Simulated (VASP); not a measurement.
Data:

```
Be2C
1.0
    0.00000     2.20782     2.16453
    2.20782     0.00000     2.16453
    2.20782     2.20782     0.00000
Be C
2 1
Direct
  0.25000   0.25000   0.25000
  0.75000   0.75000   0.75000
  0.00000   0.00000   0.00000
```

Method: PBE GGA, VASP's PBE PAW potentials (set 64) (plane waves; VASP). Run with 600 eV cut-off, 8×8×8 Γ-centred mesh, Gaussian smearing of 0.050 eV, potentials Be C.

Problem. Give the stress tensor in GPa (positive for a compressed cell).

Solution. 
```
-10.72    0.00    0.00
  0.00  -10.72    0.00
  0.00    0.00   -0.39
```
The pressure is its mean diagonal, -7.27 GPa.

The compound is Be2C in the antifluorite structure. This cell was strained or had an atom moved on purpose.
